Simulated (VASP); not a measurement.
# Ca3Mg (I4/mmm) in VASP: single point with r2SCAN

Aim: the single point of Ca3Mg with r2SCAN.

Everything below comes from runs of VASP 6.6.1. Logs are shortened: lines on timing, memory, paths and dates and some standing lists are left out, and cuts for length are marked.

### 1 The cell of the first run

The structure is tetragonal, space group I4/mmm (No. 139). Conventional cell: a = 5.065 Å, b = 5.065 Å, c = 9.815 Å, α = 90.00°, β = 90.00°, γ = 90.00°. Mg (site symmetry 4/mmm) has 12 Ca at 3.53 to 3.58 Å within 4.6 Å. Ca (site symmetry 4/mmm) has 8 Ca at 3.53 Å and 4 Mg at 3.58 Å within 4.6 Å. Within 4.6 Å of Ca (site symmetry -4m2) lie 4 Mg at 3.53 Å and 8 Ca at 3.53 to 3.58 Å.

### 2 Single point, r2SCAN

POSCAR

```
Ca3Mg
1.0
    0.0000000000      5.0652680000      0.0000000000
    5.0652680000      0.0000000000      0.0000000000
    2.5326340000      2.5326340000     -4.9075160000
Mg Ca
1 3
Direct
    0.0000000000      0.0000000000      0.0000000000
    0.5000000000      0.5000000000      0.0000000000
    0.2500000000      0.7500000000      0.5000000000
    0.7500000000      0.2500000000      0.5000000000
```

INCAR.step1

```
ALGO     = Normal         # electronic algorithm
EDIFF    = 1E-4           # SCF threshold, eV
ENCUT    = 520            # plane-wave cutoff, eV
GGA      = PE             # functional
ISMEAR   = -1             # smearing method
LASPH    = T              # aspherical terms in the spheres
LCHARG   = F              # write CHGCAR
LREAL    = F              # projectors in reciprocal space
LWAVE    = T              # write WAVECAR
NBANDS   = 24             # bands
NELM     = 100            # most SCF steps
PREC     = Accurate       # precision mode
SIGMA    = 0.1            # smearing width, eV
```

INCAR.step2

```
ALGO     = Normal         # electronic algorithm
EDIFF    = 1E-6           # SCF threshold, eV
ENCUT    = 520            # plane-wave cutoff, eV
ISIF     = 2              # what is computed and relaxed
ISMEAR   = -1             # smearing method
ISTART   = 1            
LASPH    = T              # aspherical terms in the spheres
LCHARG   = F              # write CHGCAR
LMIXTAU  = T            
LREAL    = F              # projectors in reciprocal space
LWAVE    = F              # write WAVECAR
METAGGA  = R2SCAN         # meta-GGA
NBANDS   = 24             # bands
NELM     = 100            # most SCF steps
PREC     = Accurate       # precision mode
SIGMA    = 0.1            # smearing width, eV
```

KPOINTS

```
k-points
0
Gamma
  8 8 8
```

Potentials or basis: VASP PAW PBE potentials, release 64 (Mg, Ca_sv).

The run is started by

```bash
$ cat potpaw_PBE.64/Mg/POTCAR potpaw_PBE.64/Ca_sv/POTCAR > POTCAR
$ cp INCAR.step1 INCAR
$ mpirun -np 1 vasp_std > vasp.out
$ cp INCAR.step2 INCAR
$ mpirun -np 1 vasp_std > vasp.out
```

OUTCAR:

```text
EDIFF = 1E-6
   ENCUT = 520
   ISIF = 2
   ISMEAR = -1
   ISTART = 1
   LASPH = T
   LREAL = F
   METAGGA = R2SCAN
   NELM = 100
   PREC = Accurate

 ion  position               nearest neighbor table
   1  0.000  0.000  0.000-
   2  0.500  0.500  0.000-
   3  0.250  0.750  0.500-
   4  0.750  0.250  0.500-

  LATTYP: Found a body centered tetragonal cell.
 ALAT       =     5.0652680000
 C/A-ratio  =     1.9377122790

  Lattice vectors:

 A1 = (  -2.5326340000,   2.5326340000,   4.9075160000)
 A2 = (   2.5326340000,  -2.5326340000,   4.9075160000)
 A3 = (   2.5326340000,   2.5326340000,  -4.9075160000)

Analysis of symmetry for initial positions (statically):
=====================================================================
 Subroutine PRICEL returns:
 Original cell was already a primitive cell.

 Routine SETGRP: Setting up the symmetry group for a
 body centered tetragonal supercell.

 Subroutine GETGRP returns: Found 16 space group operations
 (whereof 16 operations were pure point group operations)
 out of a pool of 16 trial point group operations.

The static configuration has the point symmetry D_4h.

Analysis of symmetry for dynamics (positions and initial velocities):
=====================================================================
 Subroutine PRICEL returns:
 Original cell was already a primitive cell.

 Routine SETGRP: Setting up the symmetry group for a
 body centered tetragonal supercell.

 Subroutine GETGRP returns: Found 16 space group operations
 (whereof 16 operations were pure point group operations)
 out of a pool of 16 trial point group operations.

The dynamic configuration has the point symmetry D_4h.

 Subroutine INISYM returns: Found 16 space group operations
 (whereof 16 operations are pure point group operations),
 and found     1 'primitive' translations

----------------------------------------------------------------------------------------

                                     Primitive cell

  volume of cell :     125.9118

  direct lattice vectors                    reciprocal lattice vectors
[... 84 lines left out ...]
   ICHARG =      0    charge: 1-file 2-atom 10-const
   ISPIN  =      1    spin polarized calculation?
   LNONCOLLINEAR =      F non collinear calculations
   LSORBIT =      F    spin-orbit coupling
   LASPH  =      T    aspherical Exc in radial PAW
   ENCUT  =  520.0 eV  38.22 Ry    6.18 a.u.   9.42  9.42 11.30*2*pi/ulx,y,z
   NELM   =    100;   NELMIN=  2; NELMDL=  0     # of ELM steps
   EDIFF  = 0.1E-05   stopping-criterion for ELM
   LREAL  =      F    real-space projection
   EDIFFG = 0.1E-04   stopping-criterion for IOM
   NSW    =      0    number of steps for IOM
   IBRION =     -1    ionic relax: 0-MD 1-quasi-New 2-CG
   NFREE  =      0    steps in history (QN), initial steepest desc. (CG)
   ISIF   =      2    stress and relaxation
   ISYM   =      2    0-nonsym 1-usesym 2-fastsym
   POTIM  = 0.5000    time-step for ionic-motion
   TEBEG  =    0.0;   TEEND  =   0.0 temperature during run
   PSTRESS=    0.0 pullay stress
   NELECT =      32.0000    total number of electrons
   NUPDOWN=      -1.0000    fix difference up-down
   EMIN   =  10.00;   EMAX   =-10.00  energy-range for DOS
   EFERMI =   0.00;   METHOD = LEGACY
   ISMEAR =    -1;   SIGMA  =   0.10  broadening in eV -4-tet -1-fermi 0-gaus
   EFERMI_NEDOS =   21; number of points for ismear=-14 and -15
   IALGO  =     38    algorithm
   IMIX   =      4    mixing-type and parameters
     AMIX     =   0.40;   BMIX     =  1.00
     AMIX_MAG =   1.60;   BMIX_MAG =  1.00
  volume/ion in A,a.u.               =      31.48       212.42
  Fermi-wavevector in a.u.,A,eV,Ry     =   1.036977  1.959603 14.630646  1.075322
  Thomas-Fermi vector in A             =   2.171394
   LORBIT       =      0    0 simple, 1 ext, 2 COOP (PROOUT), +10 PAW based schemes
   METAGGA = R2SCAN    functional components
   LHFCALC =     F    Hartree Fock is set to
   AEXX    =    0.0000 exact exchange contribution
   IVDW    =     0    specifies the selected vdW correction
   LEPSILON=     F    determine dielectric tensor
   LRPA    =     F    only Hartree local field effects (RPA)
 non-spin polarized calculation
  energy-cutoff  :      520.00
  volume of cell :      125.91
 maximum number of plane-waves:      3417
 NGX is ok and might be reduce to    40
   NGX = 19   NGY = 19   NGZ = 23

 number of electron      31.9999993 magnetization

 Free energy of the ion-electron system (eV)
  ---------------------------------------------------
  ext. energy  EPLUGINS =         0.00000000
  ---------------------------------------------------
  free energy    TOTEN  =       -24.98488933 eV

  energy without entropy =      -24.85038516  energy(sigma->0) =      -24.91763725

 E-fermi :   2.8037     XC(G=0):  -8.9338

 val. band max:        2.8011685131   @ k =   0.0000   0.0000   0.5000
 cond. band min:       2.8174088568   @ k =  -0.3750   0.2500  -0.0000
 fundamental gap:      0.0162403437
 Fermi energy:         2.8037347288

 k-point     1 :       0.0000    0.0000    0.0000
  band No.  band energies     occupation
      1     -40.5756      2.00000
      2     -40.4784      2.00000
      3     -40.4553      2.00000
      4     -20.8417      2.00000
      5     -20.7091      2.00000
      6     -20.7091      2.00000
[... 637 lines left out ...]
     23       5.7099      0.00000
     24       6.2449      0.00000

 [... further k-points ...]

------------------------ aborting loop because EDIFF is reached ----------------------------------------

  FORCE on cell =-STRESS in cart. coord.  units (eV):
  Direction    XX          YY          ZZ          XY          YZ          ZX
  --------------------------------------------------------------------------------------
  -------------------------------------------------------------------------------------
  Total        3.3926043      3.3926043      3.1190199      0.0000000      0.0000000      0.0000000
  in kB       43.1695190     43.1695190     39.6882676      0.0000000      0.0000000      0.0000000
  external PRESSURE =      42.0091019 kB  Pullay stress =       0.0000000 kB

 VOLUME and BASIS-vectors are now :
 -----------------------------------------------------------------------------
  energy-cutoff  :      520.00
  volume of cell :      125.91
      direct lattice vectors                 reciprocal lattice vectors
     0.000000000  5.065268000  0.000000000     0.000000000  0.197422920  0.101884538
     5.065268000  0.000000000  0.000000000     0.197422920  0.000000000  0.101884538
     2.532634000  2.532634000 -4.907516000     0.000000000  0.000000000 -0.203769076

 POSITION                                       TOTAL-FORCE (eV/Angst)
 -----------------------------------------------------------------------------------
      0.00000      0.00000      0.00000        -0.000000      0.000000      0.000000
      2.53263      2.53263      0.00000        -0.000000      0.000000      0.000000
      5.06527      2.53263     -2.45376        -0.000000     -0.000000     -0.000000
      2.53263      5.06527     -2.45376         0.000000      0.000000      0.000000
 -----------------------------------------------------------------------------------
    total drift:                               -0.000000      0.000000      0.000000

  FREE ENERGIE OF THE ION-ELECTRON SYSTEM (eV)
  ---------------------------------------------------
  free  energy   TOTEN  =       -24.9848893336 eV

  energy  without entropy=      -24.8503851609  energy(sigma->0) =      -24.91763725
```

Run time: 17 min. Hardware: 1 thread of Oxide Virtual Turin-like, shared host; peak memory 0.37 GiB.

Results:

| Quantity | Value |
| --- | --- |
| Free energy | -24.9849 eV |
| Pressure | 4.2 GPa |
| Band gap on the k mesh | zero (band 16 reaches 3.22 eV, above the bottom of band 17 at 2.31 eV) |

Caveat: the PAW data sets were made with another functional, which shifts forces and pressure a little.
